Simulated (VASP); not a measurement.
```xyz
1
Lattice="0.0000 2.1188 2.0773 2.1188 0.0000 2.0773 2.1188 2.1188 0.0000" Properties=species:S:1:pos:R:3 pbc="T T T"
Au     0.0000     0.0000     0.0000
```

The numbers are results of PBE GGA, VASP's PBE PAW potentials (set 64) (plane waves; VASP), not measurements. Settings: 480 eV cut-off, 14×14×14 Γ-centred mesh, first-order Methfessel-Paxton smearing of 0.10 eV, potentials Au.

Problem. Give the stress tensor in GPa (positive for a compressed cell).

Solution. 
```
-4.88   0.00   0.00
 0.00  -4.88   0.00
 0.00   0.00  -4.54
```
The pressure is its mean diagonal, -4.77 GPa.

The compound is Au in the fcc structure. This cell was strained or had an atom moved on purpose.
